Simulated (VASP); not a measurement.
Data:

```
CELL_PARAMETERS angstrom
      0.00000     9.07559     9.07559
      9.07559     0.00000     9.07559
      9.07559     9.07559     0.00000
ATOMIC_POSITIONS crystal
  Sn 0.00000 0.00000 0.00000
  Sn 0.00000 0.00000 0.33333
  Sn 0.00000 0.00000 0.66667
  Sn 0.00000 0.33333 0.00000
  Sn 0.00000 0.33333 0.33333
  Sn 0.00000 0.33333 0.66667
  Sn 0.00000 0.66667 0.00000
  Sn 0.00000 0.66667 0.33333
  Sn 0.00000 0.66667 0.66667
  Sn 0.33333 0.00000 0.00000
  Sn 0.33333 0.00000 0.33333
  Sn 0.33333 0.00000 0.66667
  Sn 0.33333 0.33333 0.00000
  Sn 0.33333 0.33333 0.33333
  Sn 0.33333 0.66667 0.00000
  Sn 0.33333 0.66667 0.33333
  Sn 0.33333 0.66667 0.66667
  Sn 0.66667 0.00000 0.00000
  Sn 0.66667 0.00000 0.33333
  Sn 0.66667 0.00000 0.66667
  Sn 0.66667 0.33333 0.00000
  Sn 0.66667 0.33333 0.33333
  Sn 0.66667 0.33333 0.66667
  Sn 0.66667 0.66667 0.00000
  Sn 0.66667 0.66667 0.33333
  Sn 0.66667 0.66667 0.66667
  Se 0.16667 0.16667 0.16667
  Se 0.16667 0.16667 0.50000
  Se 0.16197 0.16863 0.83609
  Se 0.16667 0.50000 0.16667
  Se 0.16994 0.49640 0.50067
  Se 0.16708 0.49927 0.83642
  Se 0.16667 0.83333 0.16667
  Se 0.16667 0.83333 0.50000
  Se 0.16667 0.83333 0.83333
  Se 0.50000 0.16667 0.16667
  Se 0.50050 0.16894 0.49407
  Se 0.50125 0.16845 0.83497
  Se 0.50000 0.50000 0.16667
  Se 0.49914 0.49844 0.50055
  Se 0.33137 0.33219 0.66451
  Se 0.50000 0.50000 0.83333
  Se 0.50000 0.83333 0.16667
  Se 0.50000 0.83333 0.50000
  Se 0.50000 0.83333 0.83333
  Se 0.83333 0.16667 0.16667
  Se 0.83333 0.16667 0.50000
  Se 0.83333 0.16667 0.83333
  Se 0.83333 0.50000 0.16667
  Se 0.83333 0.50000 0.50000
  Se 0.83333 0.50000 0.83333
  Se 0.83333 0.83333 0.16667
  Se 0.83333 0.83333 0.50000
  Se 0.83333 0.83333 0.83333
```

These are PBE GGA, VASP's PBE PAW potentials (set 64) (plane waves; VASP 6.6.1) values and carry that method's errors. Run with PREC = Normal, LREAL = Auto, ISYM = 0, EDIFF = 1E-5, 400 eV cut-off, 1×1×1 Γ-centred mesh, Gaussian smearing of 0.050 eV, potentials Sn Se.

The supercell is sampled at Γ alone, which is coarse: total energies, pressure and levels can be off, energies of defects by several tenths of an eV.

The ions are relaxed. What does this cell relax into?

```
CELL_PARAMETERS angstrom
      0.00000     9.07559     9.07559
      9.07559     0.00000     9.07559
      9.07559     9.07559     0.00000
ATOMIC_POSITIONS crystal
  Sn 0.99352 0.99663 0.99999
  Sn 0.99314 0.99899 0.33260
  Sn 0.99426 0.99768 0.66498
  Sn 0.99292 0.33837 0.00066
  Sn 0.99408 0.33240 0.33080
  Sn 0.98917 0.33178 0.66564
  Sn 0.99457 0.66742 0.00084
  Sn 0.99340 0.66620 0.33060
  Sn 0.99326 0.66691 0.67168
  Sn 0.32961 0.99815 0.99935
  Sn 0.32653 0.00000 0.33326
  Sn 0.33299 0.99778 0.66049
  Sn 0.32233 0.33796 0.99654
  Sn 0.33316 0.32688 0.33123
  Sn 0.32764 0.66456 0.99811
  Sn 0.33019 0.66556 0.33128
  Sn 0.32243 0.66338 0.67091
  Sn 0.65166 0.00621 0.99179
  Sn 0.66358 0.99896 0.33195
  Sn 0.65887 0.00096 0.65982
  Sn 0.65952 0.33155 0.00025
  Sn 0.65896 0.32654 0.33475
  Sn 0.65816 0.33183 0.66515
  Sn 0.66265 0.66394 0.99740
  Sn 0.65163 0.65850 0.33960
  Sn 0.65963 0.66681 0.66545
  Se 0.17376 0.16756 0.16808
  Se 0.17323 0.16849 0.50161
  Se 0.18468 0.18169 0.82226
  Se 0.17508 0.49907 0.16952
  Se 0.18537 0.48802 0.51463
  Se 0.16008 0.51307 0.84587
  Se 0.17604 0.83453 0.16787
  Se 0.17363 0.83503 0.50054
  Se 0.17496 0.83612 0.83223
  Se 0.50696 0.16739 0.16423
  Se 0.51893 0.15415 0.48710
  Se 0.50223 0.17225 0.83019
  Se 0.50655 0.50176 0.16785
  Se 0.50140 0.49715 0.50555
  Se 0.30539 0.33294 0.66648
  Se 0.50682 0.50114 0.83385
  Se 0.50508 0.83453 0.16801
  Se 0.50737 0.83098 0.50081
  Se 0.50659 0.83421 0.83538
  Se 0.84173 0.16954 0.16580
  Se 0.83940 0.16848 0.50104
  Se 0.83863 0.16599 0.83686
  Se 0.83618 0.50166 0.17181
  Se 0.83899 0.50301 0.49979
  Se 0.84128 0.50028 0.83406
  Se 0.85073 0.83351 0.16726
  Se 0.84232 0.83205 0.50231
  Se 0.83666 0.83841 0.83452
```

How much energy does the relaxation gain?

The energy (σ→0) changes by -14.5 meV/atom, in 41 ionic steps.

| step | E(σ→0) (eV) | max force (eV/Å) | pressure (GPa) | volume (Å³) |
|---|---|---|---|---|
| 1 | -224.3812 | 0.321 | -1.69 | 1495.04 |
| 2 | -224.4104 | 0.252 | -1.70 | 1495.04 |
| 3 | -224.4470 | 0.256 | -1.69 | 1495.04 |
| 4 | -224.4692 | 0.336 | -1.69 | 1495.04 |
| 5 | -224.5487 | 0.543 | -1.68 | 1495.04 |
| 6 | -224.5637 | 0.742 | -1.56 | 1495.04 |
| 7 | -224.5881 | 0.446 | -1.64 | 1495.04 |
| 8 | -224.6026 | 0.422 | -1.63 | 1495.04 |
| 9 | -224.6404 | 0.432 | -1.62 | 1495.04 |
| 10 | -224.6696 | 0.635 | -1.55 | 1495.04 |
| 11 | -224.7127 | 0.544 | -1.54 | 1495.04 |
| 12 | -224.7541 | 0.471 | -1.51 | 1495.04 |
| 13 | -224.7933 | 0.395 | -1.54 | 1495.04 |
| 14 | -224.8516 | 0.258 | -1.59 | 1495.04 |
| 15 | -224.8530 | 0.296 | -1.59 | 1495.04 |
| 16 | -224.8725 | 0.175 | -1.58 | 1495.04 |
| 17 | -224.8876 | 0.157 | -1.55 | 1495.04 |
| 18 | -224.8892 | 0.172 | -1.53 | 1495.04 |
| 19 | -224.9076 | 0.173 | -1.50 | 1495.04 |
| 20 | -224.9290 | 0.341 | -1.42 | 1495.04 |
| 21 | -224.9482 | 0.325 | -1.39 | 1495.04 |
| 22 | -224.9984 | 0.308 | -1.28 | 1495.04 |
| 23 | -224.9531 | 0.660 | -0.91 | 1495.04 |
| 24 | -225.0120 | 0.270 | -1.20 | 1495.04 |
| 25 | -225.0141 | 0.297 | -1.15 | 1495.04 |

The cell is a supercell with a defect, built from a database entry that may be metastable or hypothetical: Se_Sn. The run is not spin-polarised, so no state with unpaired spins was tried.
